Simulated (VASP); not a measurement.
A cell of LiCl (rock salt) near equilibrium:

```xyz
2
Lattice="0.0000 2.5700 2.5700 2.5700 0.0000 2.5700 2.5700 2.5700 0.0000" Properties=species:S:1:pos:R:3 pbc="T T T"
Li     0.0000     0.0000     0.0000
Cl     2.5700     2.5700     2.5700
```

The numbers are results of PBE GGA, VASP's PBE PAW potentials (set 64) (plane waves; VASP), not measurements.

| run | ΔE (meV/atom) | σxx | σyy | σzz | largest shear component, with its sign (GPa) | gap (eV) |
|---|---|---|---|---|---|---|
| as it is | 0.0 | 0.09 | 0.09 | 0.09 | 0.00 | 6.31 |
| after one change | 1.1 | -0.93 | -0.93 | -0.55 | 0.00 | 6.13 |
Stress is in GPa, positive when the cell is compressed; gaps are those on the k-mesh, and 0.00 means metallic.

### Question
Which change was made?
A) biaxial strain of +1.5 % in the xy plane
B) biaxial strain of -2.0 % in the xy plane
C) isotropic strain of +3.0 %
D) uniaxial strain of +0.5 % along x

### Answer
A, biaxial strain of +1.5 % in the xy plane

The compound is LiCl in the rock salt structure. The cell was not relaxed at this level.
